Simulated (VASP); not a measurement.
An input for the unnamed code (written as the equivalent of a VASP run, and not itself run):

Unnamed-code input:
```yaml
crystal:
  lattice:
    - [-0.0382308, 1.9115416, 1.9115416]
    - [1.8733108, 0.0000000, 1.8733108]
    - [1.9115416, 1.9115416, -0.0382308]
  atoms:
    - { symbol: Rh, position: [0.0000000, 0.0000000, 0.0000000] }
kpoints:
  mp_grid: { grid: [16, 16, 16] }
hamiltonian:
  xc: pbe
  pseudopotentials: { kind: paw }
scf:
  occupations: { method: methfessel_paxton, width: 0.1 }
  max_iter: 100
output: { forces: true, stress: true, eigenvalues: true }
```

Task: Write the VASP files for the same calculation (PBE).

Result: Several could match; the one computed here: 
### INCAR
```
# general
SYSTEM =Rh
PREC   =Accurate
ENCUT  =480
LREAL  =.FALSE.
LASPH  =.TRUE.

# electronic loop
EDIFF  =1E-7
NELM   =100
ALGO   =Normal
LMAXMIX=4

# smearing
ISMEAR =1
SIGMA  =0.1

# functional
GGA    =PE

# ions
ISIF   =2

# output
LWAVE  =.FALSE.
LCHARG =.FALSE.
```

File POSCAR:
```
Rh
1.9115420
 -0.0199999959   0.9999997956   0.9999997956
  0.9799997997   0.0000000000   0.9799997997
  0.9999997956   0.9999997956  -0.0199999959
Rh
1
Cart
  0.0000000000   0.0000000000   0.0000000000
```

File KPOINTS:
```
kpoints
0
G
 16 16 16
```

POTCAR, in this order: Rh_pv (PBE.64 set). Program: vasp_std.

Limits of the translation: each code has its own PAW files, so the cut-off isn't converted (ENCUT is set for VASP's; basis.ecutwfc is left out, and the unnamed code then takes the one that its files recommend); the unnamed code stops its SCF on the density residual and VASP on the energy change (EDIFF).

The compound is Rh in the fcc structure. This cell was strained or had an atom moved on purpose.
